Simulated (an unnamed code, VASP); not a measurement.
# Cross-check of MoS2 (MoS2 on Mo(110)) between VASP and the unnamed code, part 2 of 3

Aim: how closely do two programs agree when they are given the same cell, functional and k mesh? The cell is taken from a series of runs on this material, whose earlier steps may have relaxed, scaled, displaced or heated it; both programs get it as it stands.

VASP 6.6.1 and the unnamed code.

So far: The structure; the unnamed code: single point, PBE with D3(BJ), pair 1.

**3. VASP: single point, PBE with D3(BJ), pair 1**

Level of this step: PBE with D3(BJ), no spin polarisation; plane waves and PAW (Mo_sv, S) (VASP).

The same cell, functional, mesh and smearing now go to VASP, with its own data sets.

Lines of VASP's logs that name or quote its potential files are left out.

The input, INCAR:

```
SYSTEM = MoS2
PREC = Accurate
ENCUT = 400
EDIFF = 1E-06
NELM = 120
ISMEAR = -1
SIGMA = 0.1
LREAL = .FALSE.
ALGO = Normal
GGA = PE
IVDW = 12
NBANDS = 80
LASPH = .TRUE.
LORBIT = 11
LWAVE = .FALSE.
LCHARG = .FALSE.
ISIF = 2
GGA_COMPAT = .FALSE.
EFERMI = MIDGAP
KPAR = 4
```

The input, POSCAR:

```
MoS2
1.0
    5.5079200000      0.0000000000      0.0000000000
    2.7539600000      7.9500000000      0.0000000000
    0.0000000000      0.0000000000     27.1833700000
Mo S
5 10
Direct
    0.7017000000      0.4228700000      0.6541000000
    0.2977700000      0.2264800000      0.6562200000
    0.9025700000      0.0242500000      0.6570200000
    0.4992700000      0.8248200000      0.6519500000
    0.1029700000      0.6246500000      0.6538100000
    0.4354400000      0.6258400000      0.7094000000
    0.4436900000      0.6159900000      0.5883300000
    0.0305200000      0.4282800000      0.7115500000
    0.0396900000      0.4231000000      0.5936500000
    0.6327400000      0.2278900000      0.7130700000
    0.6324700000      0.2178300000      0.5992100000
    0.2427100000      0.0206700000      0.7119200000
    0.2189400000      0.0350800000      0.5949900000
    0.8297400000      0.8193500000      0.7112000000
    0.8418800000      0.8292100000      0.5982800000
```

The input, KPOINTS:

```
Automatic mesh
0
Gamma
4 3 1
0 0 0
```

PAW data sets: Mo_sv and S (PBE family, release 64).

Launch:

```console
> mpirun -np 4 vasp_std
```

Numbers of over 12 decimals in the logs are rounded to 6 here.

Log:

```text
[banner, memory and clock lines left out]
running    4 mpi-ranks, on    1 nodes
 distrk:  each k-point on    1 cores,    4 groups
 distr:  one band on    1 cores,    1 groups

 POSCAR found type information on POSCAR MoS
 POSCAR found :  2 types and      15 ions
 LDA part: xc-table for (Slater+PW92), standard interpolation
|                                                                             |
|           W    W    AA    RRRRR   N    N  II  N    N   GGGG   !!!           |
|           W    W   A  A   R    R  NN   N  II  NN   N  G    G  !!!           |
|           W    W  A    A  R    R  N N  N  II  N N  N  G       !!!           |
|           W WW W  AAAAAA  RRRRR   N  N N  II  N  N N  G  GGG   !            |
|           WW  WW  A    A  R   R   N   NN  II  N   NN  G    G                |
|           W    W  A    A  R    R  N    N  II  N    N   GGGG   !!!           |
|                                                                             |
|     Your reciprocal lattice and k-lattice belong to different lattice       |
|     classes:                                                                |
|                                                                             |
|        The reciprocal lattice is base centered orthorhombic,                |
|        whereas your k-lattice is simple monoclinic.                         |
|                                                                             |
|     Results are often still useful ...                                      |
|                                                                             |

 POSCAR, INCAR and KPOINTS ok, starting setup
 FFT: planning ... GRIDC
 FFT: planning ... GRID_SOFT
 FFT: planning ... GRID
 WAVECAR not read
 entering main loop
       N       E                     dE             d eps       ncg     rms          rms(c)
DAV:   1     0.987672805974E+03    0.98767E+03   -0.56322E+04  1456   0.102E+03
DAV:   2     0.319887332165E+01   -0.98447E+03   -0.96024E+03  1560   0.258E+02
DAV:   3    -0.112918442877E+03   -0.11612E+03   -0.11528E+03  1352   0.835E+01
DAV:   4    -0.116349240487E+03   -0.34308E+01   -0.33934E+01  1352   0.150E+01
DAV:   5    -0.116465986026E+03   -0.11675E+00   -0.11614E+00  1552   0.265E+00    0.514E+01
DAV:   6    -0.110997079886E+03    0.54689E+01   -0.49409E+01  1224   0.253E+01    0.207E+01
DAV:   7    -0.109968352918E+03    0.10287E+01   -0.22217E+01  1256   0.177E+01    0.127E+01
DAV:   8    -0.108820615256E+03    0.11477E+01   -0.41779E+00  1352   0.824E+00    0.487E+00
DAV:   9    -0.108848909498E+03   -0.28294E-01   -0.10013E+00  1440   0.377E+00    0.257E+00
DAV:  10    -0.108794471374E+03    0.54438E-01   -0.22290E-01  1344   0.219E+00    0.153E+00
DAV:  11    -0.108776437778E+03    0.18034E-01   -0.82443E-02  1408   0.120E+00    0.491E-01
DAV:  12    -0.108774075697E+03    0.23621E-02   -0.10261E-02  1416   0.543E-01    0.319E-01
DAV:  13    -0.108772136532E+03    0.19392E-02   -0.44267E-03  1368   0.392E-01    0.169E-01
DAV:  14    -0.108771804680E+03    0.33185E-03   -0.79224E-04  1360   0.164E-01    0.986E-02
[...]
DAV:  23    -0.108773153713E+03   -0.10864E-03   -0.24870E-06   952   0.332E-03    0.338E-03
DAV:  24    -0.108773231494E+03   -0.77781E-04   -0.13731E-06   912   0.192E-03    0.188E-03
DAV:  25    -0.108773280818E+03   -0.49323E-04   -0.13296E-06   896   0.167E-03    0.832E-04
DAV:  26    -0.108773301732E+03   -0.20914E-04   -0.45315E-07   872   0.103E-03    0.566E-04
DAV:  27    -0.108773316978E+03   -0.15246E-04   -0.57695E-07   904   0.930E-04    0.566E-04
DAV:  28    -0.108773319746E+03   -0.27683E-05   -0.48482E-08   736   0.409E-04    0.398E-04
DAV:  29    -0.108773322432E+03   -0.26853E-05   -0.83875E-08   808   0.413E-04    0.134E-04
DAV:  30    -0.108773323242E+03   -0.81058E-06   -0.27348E-08   728   0.277E-04
   1 F= -.11346070E+03 E0= -.11346054E+03  d E =-.333623E-03
```

Parts of OUTCAR (step 3):

```text
ion  position               nearest neighbor table
   1  0.702  0.423  0.654-   6 2.38   8 2.40  11 2.40  10 2.41   9 2.48   7 2.52   2 3.16   3 3.17
                             2 3.18   5 3.18   4 3.20   5 3.20
   2  0.298  0.226  0.656-   8 2.38  11 2.39  12 2.39  10 2.41  13 2.45   9 2.47   1 3.16   5 3.17
                             3 3.17   1 3.18   4 3.20   3 3.21
   3  0.903  0.024  0.657-  12 2.39  15 2.39  11 2.40  14 2.40  10 2.41  13 2.45   4 3.17   1 3.17
                             2 3.17   5 3.18   4 3.20   2 3.21
   4  0.499  0.825  0.652-  15 2.40   6 2.40  12 2.42  14 2.42  13 2.47   7 2.55   5 3.16   3 3.17
                             3 3.20   2 3.20   1 3.20   5 3.20
   5  0.103  0.625  0.654-   6 2.38  15 2.39  14 2.40   8 2.40   9 2.46   7 2.57   4 3.16   2 3.17
                             1 3.18   3 3.18   1 3.20   4 3.20
   6  0.435  0.626  0.709-   5 2.38   1 2.38   4 2.40
   7  0.444  0.616  0.588-   1 2.52   4 2.55   5 2.57
   8  0.031  0.428  0.712-   2 2.38   1 2.40   5 2.40
   9  0.040  0.423  0.594-   5 2.46   2 2.47   1 2.48
  10  0.633  0.228  0.713-   3 2.41   2 2.41   1 2.41
  11  0.632  0.218  0.599-   2 2.39   3 2.40   1 2.40
  12  0.243  0.021  0.712-   3 2.39   2 2.39   4 2.42
  13  0.219  0.035  0.595-   3 2.45   2 2.45   4 2.47
  14  0.830  0.819  0.711-   3 2.40   5 2.40   4 2.42
  15  0.842  0.829  0.598-   5 2.39   3 2.39   4 2.40

  LATTYP: Found a base centered orthorhombic cell.
 ALAT       =     5.5079200000
 B/A-ratio  =     2.8867521678
 C/A-ratio  =     4.9353240425

 Subroutine GETGRP returns: Found  1 space group operations
 (whereof  1 operations were pure point group operations)

The static configuration has the point symmetry C_1 .

 Found      7 irreducible k-points:

   k-points           NKPTS =      7   k-points in BZ     NKDIM =      7   number of bands    NBANDS=     80

   dimension x,y,z NGX =    36 NGY =   56 NGZ =  180
   dimension x,y,z NGXF=    72 NGYF=  112 NGZF=  360

   ENCUT  =  400.0 eV  29.40 Ry    5.42 a.u.   8.98 13.72 44.33*2*pi/ulx,y,z

   NELECT =     130.0000    total number of electrons

 k-points in reciprocal lattice and weights: Automatic mesh
   0.00000000  0.00000000  0.00000000       0.083
   0.25000000 -0.00000000  0.00000000       0.167
   0.50000000 -0.00000000  0.00000000       0.083
   0.00000000  0.33333333  0.00000000       0.167
   0.25000000  0.33333333  0.00000000       0.167
   0.50000000  0.33333333  0.00000000       0.167
  -0.25000000  0.33333333  0.00000000       0.167

 average (electrostatic) potential at core
       1 -84.6710       2 -84.6498       3 -84.6310       4 -84.6841       5 -84.6647
       6 -94.3608       7 -94.1785       8 -94.3312       9 -94.2970      10 -94.2977
      11 -94.3775      12 -94.3235      13 -94.2959      14 -94.3299      15 -94.3638

 E-fermi :  -2.1898

 k-point     1 :       0.0000    0.0000    0.0000
  band No.  band energies     occupation
    ...
     61      -3.8419      2.00000
     62      -3.6676      2.00000
     63      -3.2698      1.99996
     64      -3.2490      1.99995
     65      -3.0885      1.99975
     66      -1.1693      0.00007
     67      -1.0742      0.00003
     68      -0.9986      0.00001
     69      -0.9897      0.00001
     70      -0.5372      0.00000
    ...

 k-point     2 :       0.2500   -0.0000    0.0000
  band No.  band energies     occupation
    ...
     61      -3.9085      2.00000
     62      -3.6606      2.00000
     63      -3.6039      2.00000
     64      -3.5058      2.00000
     65      -3.2226      1.99993
     66      -1.0497      0.00002
     67      -0.9491      0.00001
     68      -0.8692      0.00000
     69      -0.8296      0.00000
     70      -0.7591      0.00000
    ...

 k-point     3 :       0.5000   -0.0000    0.0000
  band No.  band energies     occupation
    ...
     61      -3.8011      2.00000
     62      -3.7490      2.00000
     63      -3.7407      2.00000
     64      -3.7030      2.00000
     65      -3.6346      2.00000
     66      -1.2203      0.00012
     67      -1.1033      0.00004
     68      -0.9859      0.00001
     69      -0.9470      0.00001
     70      -0.7865      0.00000
    ...

 Edisp (eV)   -4.68738

  Total      -5.91521    -5.94367    -7.60621    -0.03619    -0.05964     0.24699
  in kB      -7.96201    -8.00032   -10.23813    -0.04871    -0.08028     0.33246
  external pressure =       -8.73 kB  Pullay stress =        0.00 kB

  energy-cutoff  :      400.00
  volume of cell :     1190.30
      direct lattice vectors                 reciprocal lattice vectors
     5.507920000  0.000000000  0.000000000     0.181556740 -0.062893082  0.000000000
     2.753960000  7.950000000  0.000000000     0.000000000  0.125786164  0.000000000
     0.000000000  0.000000000 27.183370000     0.000000000  0.000000000  0.036787197

 POSITION                                       TOTAL-FORCE (eV/Angst)
 -----------------------------------------------------------------------------------
      5.02947      3.36182     17.78064         0.179363      0.383461     -1.275982
      2.26381      1.80052     17.83827        -0.087651     -0.141791     -1.166324
      5.03807      0.19279     17.86002        -0.047275      0.118369     -0.817173
      5.02146      6.55732     17.72220        -0.172533     -0.139663     -0.615143
      2.28741      4.96597     17.77276         0.221659     -0.413472     -1.283195
      4.12191      4.97543     19.28388         0.000786      0.028794      0.104413
      4.14022      4.89712     15.99279        -0.128605      0.410372      2.327492
      1.34757      3.40483     19.34233        -0.012221      0.044314      0.098225
      1.38381      3.36364     16.13741        -0.187089      0.034454      1.418193
      4.11268      1.81173     19.38365         0.015710     -0.054971      0.133768
      4.08349      1.73175     16.28855         0.149819      0.231295      0.007944
      1.39375      0.16433     19.35238        -0.053968     -0.027351      0.132011
      1.30251      0.27889     16.17383         0.339317     -0.469261      1.066516
      6.82660      6.51383     19.33281         0.074186      0.104489      0.126178
      6.92062      6.59222     16.26327        -0.291498     -0.109037     -0.256921
 -----------------------------------------------------------------------------------
    total drift:                               -0.000292     -0.000493     -0.001661

  FREE ENERGIE OF THE ION-ELECTRON SYSTEM (eV)
  ---------------------------------------------------
  free  energy   TOTEN  =      -113.4607021912 eV

  energy  without entropy=     -113.4603685682  energy(sigma->0) =     -113.46053538

 total charge
# of ion       s       p       d       tot
------------------------------------------
    1        2.283   6.209   3.902  12.393
    2        2.288   6.217   3.925  12.431
    3        2.292   6.222   3.942  12.456
    4        2.279   6.204   3.891  12.374
    5        2.284   6.210   3.908  12.403
    6        1.363   2.347   0.000   3.710
    7        1.367   2.273   0.000   3.639
    8        1.362   2.344   0.000   3.707
    9        1.367   2.300   0.000   3.667
   10        1.362   2.341   0.000   3.703
   11        1.365   2.337   0.000   3.703
   12        1.362   2.345   0.000   3.707
   13        1.365   2.310   0.000   3.676
   14        1.363   2.339   0.000   3.702
   15        1.364   2.342   0.000   3.706
--------------------------------------------------
tot         25.066  54.341  19.569  98.976

[... 3 further parts left out ...]
```

This run has no spin polarisation, so a moment on Mo, if there is one, isn't seen.

**4. Comparison**

Known differences besides the potentials themselves: the cutoff is 420 eV in the unnamed code and 400 eV in VASP. Total energies have different zeros and are not compared.

The two programs side by side:

| quantity | unnamed code | VASP | difference |
| --- | --- | --- | --- |
| gap on the k mesh (eV) | 1.697 | 1.701 | -0.004 |

Forces on 10 of the 15 atoms, those with the largest forces and the largest differences (eV/Å; atoms numbered as in POSCAR):

| atom | unnamed code x, y, z | VASP x, y, z |
| --- | --- | --- |
| Mo1 | 0.180, 0.385, -1.279 | 0.179, 0.383, -1.276 |
| Mo2 | -0.089, -0.142, -1.166 | -0.088, -0.142, -1.166 |
| Mo3 | -0.047, 0.118, -0.815 | -0.047, 0.118, -0.817 |
| Mo5 | 0.222, -0.416, -1.285 | 0.222, -0.413, -1.283 |
| S7 | -0.128, 0.410, 2.325 | -0.129, 0.410, 2.327 |
| S9 | -0.187, 0.035, 1.413 | -0.187, 0.034, 1.418 |
| S11 | 0.150, 0.232, -0.003 | 0.150, 0.231, 0.008 |
| S13 | 0.340, -0.470, 1.061 | 0.339, -0.469, 1.067 |
| S14 | 0.074, 0.104, 0.135 | 0.074, 0.104, 0.126 |
| S15 | -0.292, -0.109, -0.268 | -0.291, -0.109, -0.257 |

The forces differ by 3.9 meV/Å r.m.s., which is 0.7 % of the r.m.s. force of 0.589 eV/Å (both taken over all components). A gap on the mesh is an upper bound, since the band edges may lie between its points. Where the cell holds vacuum, a pressure given here is an average over it and none of the material.

**5. The unnamed code: single point, PBE with D3(BJ), pair 2**

With cell and atoms fixed, the geometry can't cause a difference; cores, projectors, grids and the points listed under the comparison can. This pair takes another composition, Mo29S10, with 39 atoms.

The cell is taken from a series of runs on this material, whose earlier steps may have relaxed, scaled, displaced or heated it; both programs get it as it stands.

The input, input.yaml:

```yaml
crystal:
  lattice:
    - [5.50792, 0.0, 0.0]
    - [2.75396, 7.95, 0.0]
    - [0.0, 0.0, 27.18337]
  atoms:
    - { symbol: Mo, position: [0.83667, 0.6659, 0.27571] }
    - { symbol: Mo, position: [0.74751, 0.50109, 0.35726] }
    - { symbol: Mo, position: [0.83698, 0.66571, 0.44042] }
    - { symbol: Mo, position: [0.74863, 0.50184, 0.52174] }
    - { symbol: Mo, position: [0.33299, 0.66618, 0.27632] }
    - { symbol: Mo, position: [0.24811, 0.49978, 0.35778] }
    - { symbol: Mo, position: [0.33304, 0.6674, 0.4399] }
    - { symbol: Mo, position: [0.25151, 0.50113, 0.52269] }
    - { symbol: Mo, position: [0.66873, 0.33247, 0.27586] }
    - { symbol: Mo, position: [0.5818, 0.16633, 0.3583] }
    - { symbol: Mo, position: [0.66566, 0.33283, 0.44005] }
    - { symbol: Mo, position: [0.58222, 0.16582, 0.5225] }
    - { symbol: Mo, position: [0.16449, 0.33363, 0.27651] }
    - { symbol: Mo, position: [0.0848, 0.16643, 0.35778] }
    - { symbol: Mo, position: [0.16425, 0.33546, 0.44032] }
    - { symbol: Mo, position: [0.08206, 0.16691, 0.52327] }
    - { symbol: Mo, position: [0.49983, 0.00078, 0.27601] }
    - { symbol: Mo, position: [0.41675, 0.8319, 0.35797] }
    - { symbol: Mo, position: [0.49925, 0.00074, 0.44061] }
    - { symbol: Mo, position: [0.41818, 0.83369, 0.52283] }
    - { symbol: Mo, position: [0.99784, 0.00158, 0.27609] }
    - { symbol: Mo, position: [0.91582, 0.83395, 0.35808] }
    - { symbol: Mo, position: [0.0011, 0.00191, 0.44111] }
    - { symbol: Mo, position: [0.91504, 0.83152, 0.52232] }
    - { symbol: Mo, position: [0.79974, 0.4011, 0.66664] }
    - { symbol: S, position: [0.52985, 0.59961, 0.7244] }
    - { symbol: S, position: [0.53327, 0.60096, 0.60887] }
    - { symbol: Mo, position: [0.39952, 0.20023, 0.66667] }
    - { symbol: S, position: [0.13362, 0.40015, 0.72385] }
    - { symbol: S, position: [0.13394, 0.40015, 0.60937] }
    - { symbol: Mo, position: [0.00206, 0.00023, 0.66639] }
    - { symbol: S, position: [0.73191, 0.20053, 0.72412] }
    - { symbol: S, position: [0.73268, 0.20005, 0.60872] }
    - { symbol: Mo, position: [0.60155, 0.79944, 0.66697] }
    - { symbol: S, position: [0.33369, 0.00075, 0.72369] }
    - { symbol: S, position: [0.33318, 0.00093, 0.6086] }
    - { symbol: Mo, position: [0.1995, 0.60004, 0.66602] }
    - { symbol: S, position: [0.93337, 0.80106, 0.72378] }
    - { symbol: S, position: [0.9348, 0.79835, 0.60894] }
kpoints:
  mp_grid: { grid: [4, 3, 1] }
hamiltonian:
  xc: pbe
  dispersion: d3bj
scf:
  occupations: { method: fermi_dirac, width: 0.1 }
output:
  forces: true
```

Launch:

```console
> dft run input.yaml --threads 6 --pin off --max-ram 76800MiB --backend cuda --events-out ev --progress --plain --runs-dir out
```

Log:

```text
[...]
GPU FFT provider: cuFFT
GPU libraries: cuBLAS 13.8.2, cuFFT 12.4.0, cuSOLVER 12.3.4
Crystal: 39 atoms, lattice volume = 1190.304 Å³
Basis set: ecut = 420 eV, 23257 PW (Γ), exchange–correlation on 80×120×384 points (8 copies of the dense FFT grid, shifted against one another)
Bands: 274, of which v1, the nominal top of the filled ones, is band 233 counted from 1 (232 counted from 0)
Symmetry: 1 space group operations
[...]
atom   5  Mo    -0.01078619     0.05738776     0.92059417
  atom   6  Mo     0.07891792    -0.00923591    -0.41105190
  atom   7  Mo    -0.02132587     0.05713751     0.44613515
  atom   8  Mo    -0.37697153    -0.66267788    -0.63040282
[...]
atom  36  S     -0.38533222    -0.07081488    -1.06366264
  atom  37  Mo     0.19800835     0.13141037     0.74099107
  atom  38  S      0.03869128    -0.08163255    -0.07954243
  atom  39  S      0.04926615     0.39445281    -0.02941925
  max |Σ_I F_I| component: 5.26e-6 eV/Å
[key lines of the parts left out:]
SCF converged after 10 iterations
Free energy (F): -152764.668725 eV
Fermi energy:    7.242794 eV
```

Run time: 3 s. Hardware: 1 × NVIDIA H100 80GB HBM3 with 6 threads of AMD EPYC 7R13 (Zen 3), shared host; peak memory 1.3 GiB.

[end of part 2 of 3]

[Lines on the potential files, build, host, timing and source positions are cut from VASP's logs without a mark.]

[Logs are printed without paths, hosts, clocks, repeated set-up lines and the standing remarks that a program may print on its own settings, such as how far it seeks lower states.]

[Hosts, paths, dates, database ids (printed as entryN), source tags and the programs' standing remarks are cut or masked in the printed files.]

[VASP runs that did not converge can be left out without a line of their own.]
